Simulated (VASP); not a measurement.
## KI (zincblende), PBE single-point calculation: VASP's output and the unnamed code's

POSCAR

```
K  I
 1.0000000000000000
    -0.0000000000000000    3.9658940976585000    3.9658940976585000
     3.9658940976585000    0.0000000000000000    3.9658940976585000
     3.9658940976585000    3.9658940976585000    0.0000000000000000
 K   I
   1   1
Cartesian
 -0.0000000000000000  0.0000000000000000 -0.0000000000000000
  1.9829470488292500  1.9829470488292500  1.9829470488292500
```

VASP ran with the recommended PBE PAW datasets (16 valence electrons in the cell).

From OUTCAR

```
k-points           NKPTS =     16   k-points in BZ     NKDIM =     16   number of bands    NBANDS=     15

   NELECT =      16.0000    total number of electrons

   dimension x,y,z NGX =    42 NGY =   42 NGZ =   42
   dimension x,y,z NGXF=    84 NGYF=   84 NGZF=   84

  energy-cutoff  :      520.00
  volume of cell :      124.75
      direct lattice vectors                 reciprocal lattice vectors
     0.000000000  3.965894098  3.965894098    -0.126074975  0.126074975  0.126074975
     3.965894098  0.000000000  3.965894098     0.126074975 -0.126074975  0.126074975
     3.965894098  3.965894098  0.000000000     0.126074975  0.126074975 -0.126074975

 k-points in reciprocal lattice and weights: KPOINTS created by Atomic Simulation Env
   0.00000000  0.00000000  0.00000000       0.005
   0.16666667  0.00000000  0.00000000       0.037
   0.33333333  0.00000000  0.00000000       0.037
   0.50000000  0.00000000  0.00000000       0.019
   0.16666667  0.16666667  0.00000000       0.028
   0.33333333  0.16666667  0.00000000       0.111
   0.50000000  0.16666667  0.00000000       0.111
  -0.33333333  0.16666667  0.00000000       0.111
   ...

 E-fermi :  -1.6491

 k-point     1 :       0.0000    0.0000    0.0000
  band No.  band energies     occupation
      1     -30.6483      2.00000
      2     -14.1429      2.00000
      3     -14.1429      2.00000
      4     -14.1429      2.00000
      5     -12.1985      2.00000
      6      -2.1844      2.00000
      7      -2.1844      2.00000
      8      -2.1844      2.00000
      9       1.7466      0.00000
     10       5.3589      0.00000
     11       5.3589      0.00000
     12       5.9778      0.00000
     13       5.9778      0.00000
     14       5.9778      0.00000
     15       6.9539      0.00000

 k-point     2 :       0.1667    0.0000    0.0000
  band No.  band energies     occupation
      1     -30.6482      2.00000
      2     -14.1576      2.00000
      3     -14.1437      2.00000
      4     -14.1437      2.00000
      5     -12.1735      2.00000
      6      -2.3230      2.00000
      7      -2.1860      2.00000
      8      -2.1860      2.00000
      9       2.1484      0.00000
     10       5.1306      0.00000
     11       5.1306      0.00000
     12       5.5990      0.00000
     13       6.2799      0.00000
     14       6.2799      0.00000
     15       6.4470      0.00000

 k-point     3 :       0.3333    0.0000    0.0000
  band No.  band energies     occupation
      1     -30.6479      2.00000
      2     -14.1859      2.00000
      3     -14.1452      2.00000
      4     -14.1452      2.00000
      5     -12.1248      2.00000
      6      -2.5499      2.00000
      7      -2.1895      2.00000
      8      -2.1895      2.00000
      9       2.9784      0.00000
     10       4.8142      0.00000
     11       4.9608      0.00000
     12       4.9608      0.00000
     13       6.2846      0.00000
     14       6.3451      0.00000
     15       6.3451      0.00000

 k-point     4 :       0.5000    0.0000    0.0000
  band No.  band energies     occupation
      1     -30.6478      2.00000
      2     -14.1995      2.00000
      3     -14.1459      2.00000
      4     -14.1459      2.00000
      5     -12.1009      2.00000
      6      -2.6456      2.00000
      7      -2.1914      2.00000
      8      -2.1914      2.00000
      9       3.4799      0.00000
     10       4.3184      0.00000
     11       4.9322      0.00000
     12       4.9322      0.00000
     13       6.2728      0.00000
     14       6.2728      0.00000
     15       6.8343      0.00000

 k-point     5 :       0.1667    0.1667    0.0000
  band No.  band energies     occupation
      1     -30.6481      2.00000
      2     -14.1609      2.00000
      3     -14.1447      2.00000
      4     -14.1447      2.00000
      5     -12.1653      2.00000
      6      -2.3394      2.00000
      7      -2.1995      2.00000
      8      -2.1995      2.00000
      9       2.2808      0.00000
     10       4.6406      0.00000
     11       5.5614      0.00000
     12       5.6407      0.00000
     13       6.1953      0.00000
     14       6.1953      0.00000
     15       6.8755      0.00000

 k-point     6 :       0.3333    0.1667    0.0000
  band No.  band energies     occupation
      1     -30.6479      2.00000
      2     -14.1833      2.00000
      3     -14.1467      2.00000
      4     -14.1463      2.00000
      5     -12.1247      2.00000
      6      -2.5001      2.00000
      7      -2.2244      2.00000
      8      -2.2084      2.00000
      9       2.9593      0.00000
     10       4.3466      0.00000
     11       5.0329      0.00000
     12       5.4620      0.00000
     13       6.3705      0.00000
     14       6.4265      0.00000
     15       6.5648      0.00000

 ...

  Total        0.1409226      0.1409226      0.1409226      0.0000000      0.0000000      0.0000000
  in kB        1.8098304      1.8098304      1.8098304      0.0000000      0.0000000      0.0000000
  external PRESSURE =       1.8098304 kB  Pullay stress =       0.0000000 kB

 POSITION                                       TOTAL-FORCE (eV/Angst)
 -----------------------------------------------------------------------------------
      0.00000      0.00000      0.00000         0.000000     -0.000000      0.000000
      1.98295      1.98295      1.98295        -0.000000      0.000000     -0.000000
 -----------------------------------------------------------------------------------
    total drift:                               -0.000000     -0.000000     -0.000000

  FREE ENERGIE OF THE ION-ELECTRON SYSTEM (eV)
  ---------------------------------------------------
  free  energy   TOTEN  =        -5.3860457761 eV

  energy  without entropy=       -5.3860457761  energy(sigma->0) =       -5.38604578
```

Each program uses its own PAW datasets. VASP's cell holds 16 valence electrons and the unnamed code's 26. The unnamed code's stress includes a Pulay correction; VASP's doesn't.

Task: What does the unnamed code give for the same cell and level of theory?

Result: gap between bands v and c 3.93 eV; least direct gap 3.93 eV; pressure 0.2 GPa.

The unnamed code printed

```
SCF 1 converged in 7 iterations: F = -9053.517939 eV  dr2 = 3.79e-9
  greatest PAW one-centre occupation: 0.999 electrons in one spin orbital (limit 2), on the I atom at site 1 (counted from 0), in its partial waves of l = 2
NSCF: frozen V_eff on 7 k-points
SCF converged after 7 iterations
Free energy (F): -9053.517939 eV
Harris-Foulkes:  -9053.517939 eV  (|F-HF|=5.29e-9)
Internal energy: -9053.517939 eV  (E = F + TS)
E sigma→0 (E₀):  -9053.517939 eV
Fermi energy:    1.725385 eV
--- Per-component energies (eV) ---
  E_band       = -580.547158
  E_kinetic    = 442.659278
  E_local      = -3382.598821  (includes V_loc(G=0)·N_el)
  E_nonlocal   = -77.375762
  E_hartree    = 1588.644789
  E_xc         = -263.184346
  E_vxc        = -293.369732  (∫ρ·V_xc dr)
  E_paw        = -5599.065101  (= ΣΔE_a)
  E_vpaw       = -447.148069  (= ΣTr[D̂ρ^β])
  E_aug_tail   = -0.000016  (compensation charges beyond the density's cutoff)
  E_ewald      = -1762.597960
  E_smearing   = -0.000000  (= −TS)
  E_closure    = -0.000000  (closes the sum)
  Σ components = -9053.517939   (vs F -9053.517939, Δ=0.00e0)
--- Forces (eV/Å), atoms counted from 1 ---
  atom   1  K      0.00000000    -0.00000000     0.00000000
  atom   2  I     -0.00000000     0.00000000    -0.00000000
  max |Σ_I F_I| component: 3.35e-17 eV/Å
--- Stress (GPa, compression-positive) ---
        0.168038      -0.000000      -0.000000
        0.000000       0.168038       0.000000
       -0.000000       0.000000       0.168038
  P = ⅓ Tr σ = 0.1680 GPa (1.680 kbar)
--- Band table (eV; the first three rows and the last of 16) ---
  k-point 0: bands = ["-42.6392", "-42.6392", "-42.6392", "-42.6376", "-42.6376", "-28.7456", "-12.2408", "-12.2408", "-12.2408", "-10.3028", "-0.2889", "-0.2889", "-0.2889", "3.6454", "7.2614", "7.2614", "7.8876"]
  k-point 1: bands = ["-42.6392", "-42.6392", "-42.6392", "-42.6377", "-42.6377", "-28.7455", "-12.2555", "-12.2415", "-12.2415", "-10.2779", "-0.4270", "-0.2904", "-0.2904", "4.0470", "7.0335", "7.0335", "7.5060"]
  k-point 2: bands = ["-42.6392", "-42.6392", "-42.6392", "-42.6376", "-42.6376", "-28.7453", "-12.2839", "-12.2430", "-12.2430", "-10.2291", "-0.6532", "-0.2937", "-0.2937", "4.8770", "6.7141", "6.8637", "6.8637"]
  k-point 15: bands = ["-42.6392", "-42.6392", "-42.6392", "-42.6376", "-42.6376", "-28.7450", "-12.3076", "-12.2498", "-12.2479", "-10.1738", "-0.6732", "-0.4540", "-0.3530", "5.2254", "6.1238", "7.2561", "7.4993"]
```

Cost: the PBE single point behind this (2 atoms in its input) took 52 s (wall time) on one MPI rank of Intel Xeon Platinum 8488C. Command: `mpirun -np 1 vasp_std`. The host was shared, so the time is rough.
